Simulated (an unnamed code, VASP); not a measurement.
## TiTe2 in two plane-wave programs

One calculation is typed for both programs; each brings its own data sets. How far apart do they land? Of the first pair: The structure shown is the start of the unnamed-code relaxation below; VASP solves that cell, so the two are compared at the walk's first step.

Calculated with the unnamed code; plane waves, with VASP 6.6.1 beside it; LDA.

## Step 1: The starting structure

The cell holds 3 atoms: 1 Ti and 2 Te. Cell: a = 3.730 Å, b = 3.730 Å, c = 30.424 Å, α = 90.0°, β = 90.0°, γ = 120.0°. It derives from TiTe2. Vacuum lies along c. The height across the vacuum is the one that the program set for its solve, not the one typed.

Structure file:

```cif
data_structure
_symmetry_space_group_name_H-M 'P 1'
_symmetry_Int_Tables_number 1
_cell_length_a 3.7300
_cell_length_b 3.7300
_cell_length_c 30.4240
_cell_angle_alpha 90.000
_cell_angle_beta 90.000
_cell_angle_gamma 120.000
_cell_volume 366.58
loop_
_atom_site_label
_atom_site_type_symbol
_atom_site_fract_x
_atom_site_fract_y
_atom_site_fract_z
_atom_site_occupancy
Ti1 Ti 0.00000 0.00000 0.32869 1
Te2 Te 0.33333 0.66667 0.38312 1
Te3 Te 0.66667 0.33333 0.27426 1
```

## Step 2: unnamed code: relaxation, LDA

The unnamed code runs on its PAW soft_1 files.

The two programs are compared at the cell with which this relaxation starts, whose forces are those of its first step.

File input.yaml:

```yaml
crystal:
  lattice:
    - [3.73, 0.0, 0.0]
    - [-1.865, 3.23027, 0.0]
    - [0.0, 0.0, 20.0]
  atoms:
    - { symbol: Ti, position: [0.0, 0.0, 0.5] }
    - { symbol: Te, position: [0.333333, 0.666667, 0.5828] }
    - { symbol: Te, position: [0.666667, 0.333333, 0.4172] }
  periodic: [true, true, false]
kpoints:
  mp_grid: { grid: [15, 15, 1] }
hamiltonian:
  xc: lda
  pseudopotentials: { kind: paw, paw: { folder: soft_1 }, xc_functional: pbe }
scf:
  occupations: { method: gaussian, width: 0.1 }
output:
  forces: true
  stress: true
  eigenvalues: true
  write_density: true
  write_potential: true
  elf: true
  volumetric_format: npy
relax:
  adjacent_minimum: "off"
  f_tol: 0.005
  max_steps: 80
  cell: { stress_2d_tol: 0.02 }
```

Started as:

```console
dft run input.yaml --threads 4 --pin off --max-ram 16384MiB --backend cpu --events-out ev --progress --plain --runs-dir out
```

Numbers of over 12 decimals in the logs are rounded to 6 here.

Output:

```text
Warning: crystal.periodic: the lattice vector that does not repeat stood 0.000° off the slab's normal, 20.000 Å along it as the deck builds it. The run solves the slab on a vector along the normal, 30.424 Å long, with every atom where it was (on the deck's vector they left 16.69 Å outside them, and the widest stretch free of ions among them is 1.66 Å). A fractional position that the run reports is one of the run's ce [...]
Warning: the atoms were moved onto the symmetric positions of the space group found under crystal.symmetry.tolerance 1.0e-5 (fractional; no operation is sought that the atoms, as they stand in a round, miss by more than twice it, and no atom is moved by as much as it), and the run uses the moved positions. Before a round's move an operation carried an atom to 3.73e-6 Å from where it should land, the largest such dist [...]
[...]
SCF iter   2: F=—  HF=-16106.795118 eV  |F-HF|=—  |Δ(HF+E_count)|=   3.94e-5  Δρ=2.24e-4  dr2=7.39e-4  ethr=6.38e-7  ⟨swp⟩=4.0  Hψ=1583  notcnv=0  recentre
SCF iter   3: F=—  HF=-16106.795047 eV  |F-HF|=—  |Δ(HF+E_count)|=   7.18e-5  Δρ=1.86e-5  dr2=2.93e-6  ethr=6.38e-7  ⟨swp⟩=3.0  Hψ=1267  notcnv=0
SCF iter   4: F=—  HF=-16106.795114 eV  |F-HF|=—  |Δ(HF+E_count)|=   6.72e-5  Δρ=5.83e-6  dr2=1.89e-7  ethr=6.66e-9  ⟨swp⟩=3.7  Hψ=1692  notcnv=0
iter 5 did not close the SCF: its close was put off until two iterations running show no level that it waits for move by more than its bar (scf_convergence_deferred on its scf_iter line)
SCF iter   5: F=-16106.795114 eV  HF=-16106.795114 eV  |F-HF|=2.35e-8  |Δ(HF+E_count)|=   7.41e-9  Δρ=1.27e-6  dr2=3.44e-9  ethr=3.06e-11  ⟨swp⟩=16.1  Hψ=8200  notcnv=0
SCF iter   6: F=-16106.795114 eV  HF=-16106.795114 eV  |F-HF|=2.75e-10  |Δ(HF+E_count)|=   2.36e-8  Δρ=3.77e-7  dr2=5.51e-10  ethr=7.81e-12  ⟨swp⟩=9.5  Hψ=5294  notcnv=0
SCF 5 converged in 6 iterations: F = -16106.795114 eV  dr2 = 5.51e-10
relax step   5: F+E_penalty+E_count = -16106.79511380 eV  Δ(F+E_penalty+E_count) = -2.092e-4 eV  max|allowed force component| = 8.645e-4 eV/Å  Δτ_max = 0.0033 Å  P = +0.003 N/m  Ω = 346.419 Å³  energy of the carried Pulay correction = +1.248e-3 eV  fix = [c, alpha, beta]  reactions: c +0.000 N/m  (6 SCF iters, dr2 threshold 1.35e-8 eV, accepted)
Initial wavefunctions: pseudopotential atomic-orbital guess (no wavefunctions were taken with the density)
iter 1 solved again at ethr=1.09e-7 eV; its pass at ethr=3.10e-3 eV (dr2=4.78e-5 eV) is discarded
SCF iter   1: F=—  HF=-16106.793820 eV  |F-HF|=—  |Δ(HF+E_count)|=         —  Δρ=3.60e-5  dr2=8.53e-7  ethr=1.09e-7  ⟨swp⟩=7.6  Hψ=8460  notcnv=0
preconditioner: auto → LDOS  [insulator: Δε(μ)=0.136 eV  Ē_g=6.455 eV  σ=0.100 eV  W_gap=0.51  n_scr=18 (ndim 8)  ℏωp=8.0 eV  f_vac=0.749  D(μ)=1.26/eV (n_scr^D=6)  ε∞_Penn≈2.5  β→1.0]
SCF iter   2: F=—  HF=-16106.793888 eV  |F-HF|=—  |Δ(HF+E_count)|=   6.72e-5  Δρ=9.02e-6  dr2=2.78e-7  ethr=1.94e-9  ⟨swp⟩=3.2  Hψ=1547  notcnv=0
SCF iter   3: F=—  HF=-16106.793887 eV  |F-HF|=—  |Δ(HF+E_count)|=   1.07e-7  Δρ=3.71e-6  dr2=1.85e-7  ethr=6.31e-10  ⟨swp⟩=3.0  Hψ=1508  notcnv=0
SCF iter   4: F=—  HF=-16106.793887 eV  |F-HF|=—  |Δ(HF+E_count)|=   2.25e-8  Δρ=1.01e-6  dr2=2.22e-9  ethr=4.21e-10  ⟨swp⟩=3.0  Hψ=1111  notcnv=0
SCF iter   5: F=—  HF=-16106.793887 eV  |F-HF|=—  |Δ(HF+E_count)|=  5.26e-10  Δρ=1.99e-7  dr2=3.58e-10  ethr=5.05e-12  ⟨swp⟩=4.4  Hψ=2028  notcnv=0
SCF iter   6: F=—  HF=-16106.793887 eV  |F-HF|=—  |Δ(HF+E_count)|=  7.46e-11  Δρ=3.45e-8  dr2=3.14e-12  ethr=1.00e-12  ⟨swp⟩=2.5  Hψ=977  notcnv=0
SCF iter   7: F=-16106.793887 eV  HF=-16106.793887 eV  |F-HF|=5.82e-11  |Δ(HF+E_count)|=  1.46e-11  Δρ=1.22e-8  dr2=6.70e-13  ethr=1.00e-12  ⟨swp⟩=13.6  Hψ=4978  notcnv=0
SCF 6 converged in 7 iterations: F = -16106.793887 eV  dr2 = 6.70e-13
relax step   6: F+E_penalty+E_count = -16106.79388743 eV  Δ(F+E_penalty+E_count) = +1.226e-3 eV  max|allowed force component| = 9.475e-4 eV/Å  Δτ_max = 0.0000 Å  P = +0.000 N/m  Ω = 346.419 Å³  fix = [c, alpha, beta]  reactions: c +0.000 N/m  stress off target by 2.96e-4 N/m on what of the cell is left free  SCF on the basis re-selected at this cell (its energy is not comparable with the rows above)  (7 SCF iters)
basis re-selected at this cell: Δ(F+E_penalty+E_count) = +1.226e-3 eV, ΔP = -0.002 N/m vs the last step (what re-selecting the basis moved, of the pressure what is left beyond the Pulay correction that the steps carried, after the strain that the cell walked since its last selection, with what the two solves' SCF thresholds leave and, on support functions, any second-order correction that the steps lacked; it is no m [...]
WARN: The output density's exchange-correlation potential varies sharply where the density is thin. Do not read a vacuum level from v_tot or v_xc, or from such a field of the output density. On a cell that repeats whose density bears no net charge and no dipole along the vacuum's axis use v_es (v_loc + v_h of the components); under efield.dipole_correction with no amplitude use v_es + v_field, which holds any externa [...]
SCF converged after 7 iterations
Free energy (F): -16106.793887 eV
Harris-Foulkes:  -16106.793887 eV  (|F-HF|=5.82e-11)
Internal energy: -16106.787612 eV  (E = F + TS)
E sigma→0 (E₀):  -16106.790750 eV
Entropy (-TS):   -0.006276 eV (-2.092 meV/atom)
Fermi energy:    -4.964158 eV
--- Per-component energies (eV) ---
  E_band       = -1332.727660
  E_kinetic    = 629.105879
  E_local      = -93286.883985  (includes V_loc(G=0)·N_el)
  E_nonlocal   = 209.571955
  E_hartree    = 46220.369201
  E_xc         = -359.663625
  E_vxc        = -350.912348  (∫ρ·V_xc dr)
  E_paw        = -10033.124975  (= ΣΔE_a)
  E_vpaw       = -974.347578  (= ΣTr[D̂ρ^β])
  E_aug_tail   = 0.000052  (compensation charges beyond the density's cutoff)
  E_ewald      = 40512.154651
  E_core_change = 1.683235  (= ΣΔE_core)
  E_smearing   = -0.006276  (= −TS)
  E_closure    = 0.000000  (closes the sum)
  Σ components = -16106.793887   (vs F -16106.793887, Δ=0.00e0)
--- Forces (eV/Å), atoms counted from 1 ---
  atom   1  Ti     0.00000000     0.00000000     0.00000000
  atom   2  Te    -0.00000000     0.00000000     0.00094754
  atom   3  Te     0.00000000    -0.00000000    -0.00094754
  max |Σ_I F_I| component: 2.76e-25 eV/Å
--- 2D stress c σ (N/m, compression-positive) ---
        0.000296       0.000000       0.000000
        0.000000       0.000296       0.000000
        0.000000       0.000000       0.000000
  P = ½ c Tr σ = 0.0003 N/m
--- Band table (eV; the first three rows and the last of 27) ---
  k-point 0: bands = ["-61.6704", "-41.3632", "-41.3632", "-41.3582", "-41.3582", "-41.3096", "-41.3096", "-41.3084", "-41.3084", "-41.2892", "-41.2878", "-38.2391", "-38.2246", "-38.2246", "-17.4535", "-16.5975", "-9.5456", "-6.6818", "-6.3777", "-6.3777", "-4.6066", "-4.5049", "-4.5049", "-3.4922", "-3.4922", "-1.2239", "-1.2239"]
  k-point 1: bands = ["-61.6702", "-41.3629", "-41.3625", "-41.3585", "-41.3576", "-41.3101", "-41.3101", "-41.3085", "-41.3082", "-41.2889", "-41.2875", "-38.2378", "-38.2279", "-38.2253", "-17.3973", "-16.5591", "-9.4821", "-6.9262", "-6.3680", "-6.2129", "-4.8073", "-4.6467", "-4.5821", "-3.5960", "-3.4083", "-1.5937", "-1.3104"]
  k-point 2: bands = ["-61.6695", "-41.3623", "-41.3605", "-41.3592", "-41.3558", "-41.3114", "-41.3109", "-41.3089", "-41.3079", "-41.2880", "-41.2865", "-38.2376", "-38.2337", "-38.2271", "-17.2319", "-16.4467", "-9.2959", "-7.3317", "-6.3500", "-6.0818", "-5.5753", "-4.9358", "-4.6297", "-3.6707", "-3.2921", "-2.2154", "-1.4900"]
  k-point 26: bands = ["-61.6645", "-41.3588", "-41.3506", "-41.3506", "-41.3498", "-41.3155", "-41.3155", "-41.3139", "-41.3105", "-41.2800", "-41.2800", "-38.2752", "-38.2752", "-38.2051", "-15.3127", "-15.3127", "-9.0756", "-8.9009", "-8.9009", "-7.9338", "-7.0130", "-7.0130", "-3.7642", "-3.6999", "-3.6999", "-2.3094", "-2.3094"]
--- Relaxed structure (5 steps of the walk, 5 accepted, 1 SCFs on fresh bases) ---
  F+E_penalty+E_count = -16106.79388743 eV   max|allowed force component| = 9.475e-4 eV/Å   (the final SCF, on the basis selected at the relaxed cell)
  cell:  # Å, volume = 346.4192 Å³
    - [3.625998, 0, 0]
    - [-1.812999, 3.140206, 0]
    - [0, 0, 30.424]
  atoms:
    - { symbol: Ti, position: [0, 0, 0.328688] }
    - { symbol: Te, position: [0.333333, 0.666667, 0.385789] }
    - { symbol: Te, position: [0.666667, 0.333333, 0.271586] }
```

The job ended after 32 s (4 threads of Arm Neoverse V2, shared host; peak memory 0.73 GiB).

The column dr2 measures how far the density is from self-consistency, as an energy; F and HF (Harris–Foulkes) agree once it is small.

## Step 3: VASP: single point, LDA, start cell, pair 1

The same cell, functional (in two slightly different forms), mesh and smearing now go to VASP, with its own data sets.

Lines of VASP's logs that name or quote its potential files are left out.

File INCAR:

```
SYSTEM = TiTe2
PREC = Accurate
ENCUT = 400
EDIFF = 1E-06
NELM = 120
ISMEAR = 0
SIGMA = 0.1
LREAL = .FALSE.
ALGO = Normal
GGA = PW92
NBANDS = 18
LASPH = .TRUE.
LORBIT = 11
LWAVE = .FALSE.
LCHARG = .FALSE.
ISIF = 2
LDIPOL = .TRUE.
IDIPOL = 3
DIPOL = 0.5 0.5 0.329
LVHAR = .TRUE.
GGA_COMPAT = .FALSE.
NELMDL = -8
KPAR = 2
```

File POSCAR:

```
TiTe2
1.0
    3.7299970000      0.0000000000      0.0000000000
   -1.8649990000      3.2302720000      0.0000000000
    0.0000000000      0.0000000000     30.4240000000
Ti Te
1 2
Direct
    0.0000000000      0.0000000000      0.3286878780
    0.3333333333      0.6666666667      0.3831185906
    0.6666666667      0.3333333333      0.2742571654
```

File KPOINTS:

```
Automatic mesh
0
Gamma
15 15 1
0 0 0
```

PAW data sets: Ti_sv and Te (LDA family, release 64).

Started as:

```console
mpirun -np 2 vasp_std
```

Output:

```text
[banner, memory and clock lines left out]
running    2 mpi-ranks, on    1 nodes
 distrk:  each k-point on    1 cores,    2 groups
 distr:  one band on    1 cores,    1 groups

 POSCAR found type information on POSCAR TiTe
 POSCAR found :  2 types and       3 ions
|                                                                             |
|               ----> ADVICE to this user running VASP <----                  |
|                                                                             |
|     You enforced a specific xc type in the INCAR file but a different       |
|     [... a line on the potential file left out ...]
|     I HOPE YOU KNOW WHAT YOU ARE DOING!                                     |
|                                                                             |

 LDA part: xc-table for (Slater(with rela. corr.)+PW92), standard interpolation
 POSCAR, INCAR and KPOINTS ok, starting setup
 FFT: planning ... GRIDC
 FFT: planning ... GRID_SOFT
 FFT: planning ... GRID
 WAVECAR not read
 entering main loop
       N       E                     dE             d eps       ncg     rms          rms(c)
DAV:   1     0.139186354340E+03    0.13919E+03   -0.93052E+03  1188   0.803E+02
DAV:   2    -0.216957553968E+01   -0.14136E+03   -0.13926E+03  1328   0.212E+02
DAV:   3    -0.191998594793E+02   -0.17030E+02   -0.16948E+02  1802   0.668E+01
DAV:   4    -0.201230941109E+02   -0.92323E+00   -0.91946E+00  1320   0.153E+01
DAV:   5    -0.202006477784E+02   -0.77554E-01   -0.77527E-01  1528   0.359E+00
DAV:   6    -0.202013583284E+02   -0.71055E-03   -0.71050E-03  1372   0.422E-01
DAV:   7    -0.202013784572E+02   -0.20129E-04   -0.20128E-04  1512   0.631E-02
DAV:   8    -0.202013786321E+02   -0.17482E-06   -0.17491E-06  1356   0.668E-03    0.122E+01
DAV:   9    -0.199939807943E+02    0.20740E+00   -0.33288E+01  1206   0.389E+01    0.144E+01
DAV:  10    -0.185191998460E+02    0.14748E+01   -0.36103E+01  1248   0.362E+01    0.633E+00
DAV:  11    -0.181004301914E+02    0.41877E+00   -0.13760E+00  1110   0.850E+00    0.246E+00
DAV:  12    -0.180257390394E+02    0.74691E-01   -0.71962E-01  1384   0.551E+00    0.123E+00
DAV:  13    -0.180199650658E+02    0.57740E-02   -0.87627E-02  1152   0.262E+00    0.497E-01
DAV:  14    -0.180189896820E+02    0.97538E-03   -0.15195E-02  1102   0.989E-01    0.195E-01
[...]
DAV:  20    -0.180195811903E+02   -0.89942E-04   -0.47117E-06  1150   0.821E-03    0.157E-02
DAV:  21    -0.180196651499E+02   -0.83960E-04   -0.94935E-06   958   0.170E-02    0.323E-03
DAV:  22    -0.180196942758E+02   -0.29126E-04   -0.14142E-06  1028   0.434E-03    0.405E-03
DAV:  23    -0.180197131201E+02   -0.18844E-04   -0.88433E-07   904   0.391E-03    0.271E-03
DAV:  24    -0.180197146969E+02   -0.15769E-05   -0.94785E-08   852   0.159E-03    0.218E-03
DAV:  25    -0.180197201079E+02   -0.54110E-05   -0.23339E-07   792   0.183E-03    0.882E-04
DAV:  26    -0.180197217378E+02   -0.16299E-05   -0.55139E-08   712   0.118E-03    0.127E-03
DAV:  27    -0.180197226189E+02   -0.88109E-06   -0.11698E-08   602   0.569E-04
   1 F= -.18019723E+02 E0= -.18016985E+02  d E =-.547518E-02
```

Hardware: 2 MPI ranks of AMD EPYC 7R43 (Zen 3), shared host.

From OUTCAR (step 3):

```text
ion  position               nearest neighbor table
   1  0.000  0.000  0.329-   3 2.72   2 2.72   3 2.72   2 2.72   3 2.72   2 2.72
   2  0.333  0.667  0.383-   1 2.72   1 2.72   1 2.72
   3  0.667  0.333  0.274-   1 2.72   1 2.72   1 2.72

  LATTYP: Found a hexagonal cell.
 ALAT       =     3.7299970000
 C/A-ratio  =     8.1565749249

 Subroutine GETGRP returns: Found 12 space group operations
 (whereof  6 operations were pure point group operations)

The static configuration has the point symmetry C_3v.
 The point group associated with its full space group is D_3d.

 Found     27 irreducible k-points:

   k-points           NKPTS =     27   k-points in BZ     NKDIM =     27   number of bands    NBANDS=     18

   dimension x,y,z NGX =    24 NGY =   24 NGZ =  200
   dimension x,y,z NGXF=    48 NGYF=   48 NGZF=  400

   ENCUT  =  400.0 eV  29.40 Ry    5.42 a.u.   6.08  6.08 49.61*2*pi/ulx,y,z

   NELECT =      24.0000    total number of electrons

 k-points in reciprocal lattice and weights: Automatic mesh
   0.00000000  0.00000000  0.00000000       0.004
   0.06666667 -0.00000000  0.00000000       0.027
   0.13333333 -0.00000000  0.00000000       0.027
   0.20000000 -0.00000000  0.00000000       0.027
   0.26666667 -0.00000000  0.00000000       0.027
   0.33333333 -0.00000000  0.00000000       0.027
   0.40000000 -0.00000000  0.00000000       0.027
   0.46666667 -0.00000000  0.00000000       0.027
   0.06666667  0.06666667  0.00000000       0.027
[...]
0.33333333  0.26666667  0.00000000       0.053
   0.33333333  0.33333333  0.00000000       0.009

 dipolmoment           0.000000      0.000000      0.000005 electrons x Angstroem

 average (electrostatic) potential at core
       1 -83.9229       2 -97.3029       3 -97.3029

 E-fermi :  -2.5761

 k-point     1 :       0.0000    0.0000    0.0000
  band No.  band energies     occupation
    ...
      6     -13.7972      2.00000
      7      -6.8733      2.00000
      8      -4.2900      2.00000
      9      -4.2900      2.00000
     10      -3.8333      2.00000
     11      -2.2205      0.00000
     12      -2.2205      0.00000
     13      -2.0018      0.00000
     14      -1.3985      0.00000
     15      -1.3985      0.00000
    ...

 k-point     2 :       0.0667   -0.0000    0.0000
  band No.  band energies     occupation
    ...
      6     -13.7664      2.00000
      7      -6.8156      2.00000
      8      -4.5607      2.00000
      9      -4.2787      2.00000
     10      -3.6229      2.00000
     11      -2.5044      0.31079
     12      -2.3831      0.00636
     13      -2.0796      0.00000
     14      -1.3750      0.00000
     15      -1.2837      0.00000
    ...

 k-point     3 :       0.1333   -0.0000    0.0000
  band No.  band energies     occupation
    ...
      8      -5.0013      2.00000
      9      -4.2522      2.00000
     10      -3.4373      2.00000
     11      -3.2502      2.00000
     12      -2.6942      1.90535
     13      -2.1609      0.00000
     14      -1.3145      0.00000
     15      -1.1207      0.00000
     16       0.1770      0.00000
     17       0.8612      0.00000
    ...

  Total       -0.7286780     -0.7286779      0.9956091      0.0000001      0.0000000      0.0000000
  in kB       -3.1848014     -3.1848011      4.3514654      0.0000005      0.0000000      0.0000000
  external PRESSURE =      -0.6727124 kB  Pullay stress =       0.0000000 kB

  energy-cutoff  :      400.00
  volume of cell :      366.58
      direct lattice vectors                 reciprocal lattice vectors
     3.729997000  0.000000000  0.000000000     0.268096730  0.154785769  0.000000000
    -1.864999000  3.230272000  0.000000000     0.000000000  0.309571454  0.000000000
     0.000000000  0.000000000 30.424000000     0.000000000  0.000000000  0.032868788

 POSITION                                       TOTAL-FORCE (eV/Angst)
 -----------------------------------------------------------------------------------
      0.00000      0.00000     10.00000        -0.000000      0.000000      0.000000
     -0.00000      2.15351     11.65600         0.000000     -0.000000      0.322926
      1.86500      1.07676      8.34400        -0.000000     -0.000000     -0.322926
 -----------------------------------------------------------------------------------
    total drift:                                0.000000     -0.000000      0.000045

  FREE ENERGIE OF THE ION-ELECTRON SYSTEM (eV)
  ---------------------------------------------------
  free  energy   TOTEN  =       -18.0197226189 eV

  energy  without entropy=      -18.0142474400  energy(sigma->0) =      -18.01698503

 vacuum level on the upper side and lower side of the slab         2.565         2.565

 total charge
# of ion       s       p       d       tot
------------------------------------------
    1        2.179   6.142   1.926  10.247
    2        1.387   2.034   0.039   3.461
    3        1.387   2.034   0.039   3.461
--------------------------------------------------
tot          4.953  10.211   2.005  17.169

[... 3 further parts left out ...]
```

This run has no spin polarisation, so a moment on Ti, if there is one, isn't seen.

## Step 4: Differences

Known differences besides the potentials themselves: the unnamed code cuts the interaction across the vacuum, VASP repeats the sheet with a dipole correction (LDIPOL); the data sets hold 44 valence electrons in the unnamed code (on its PAW soft_1 files) and 24 in VASP; VASP's log shows a relativistic correction to its local exchange, the unnamed code's none; the unnamed code takes its cutoff from its data sets, VASP runs at 400 eV. Total energies have different zeros and are not compared.

Forces (eV/Å; atoms numbered as in POSCAR):

```csv
atom,"unnamed code x, y, z","VASP x, y, z"
Ti1,"0.000, 0.000, 0.000","0.000, 0.000, 0.000"
Te2,"0.000, 0.000, 0.295","0.000, 0.000, 0.323"
Te3,"0.000, 0.000, -0.295","0.000, 0.000, -0.323"
```

The forces differ by 13 meV/Å r.m.s., which is 8.8 % of the r.m.s. force of 0.152 eV/Å (both taken over all components). Where the cell holds vacuum, a pressure given here is an average over it and none of the material.

## Step 5: Other set-ups

Further runs change the set-up of one program: the unnamed code's method, potentials or start, or VASP's data sets, cutoff or form of LDA. The table gives that difference for each run.

```csv
run,r.m.s. force difference (meV/Å)
as above,13
VASP with the data sets Ti and Te_sv_GW and a cutoff of 520 eV,20
```

## Step 6: unnamed code: relaxation, LDA

This run makes the geometry at which the two programs are then compared.

The structure compared here is the end of the unnamed-code relaxation.

This is the run of step 2 again, met here at its other cell.

[end of part 1 of 2]

[Lines on the potential files, build, host, timing and source positions are cut from VASP's logs without a mark.]

[Logs are printed without paths, hosts, clocks, repeated set-up lines and the standing remarks that a program may print on its own settings, such as how far it seeks lower states.]

[Hosts, paths, dates, database ids (printed as entryN), source tags and the programs' standing remarks are cut or masked in the printed files.]

[VASP runs that did not converge can be left out without a line of their own.]
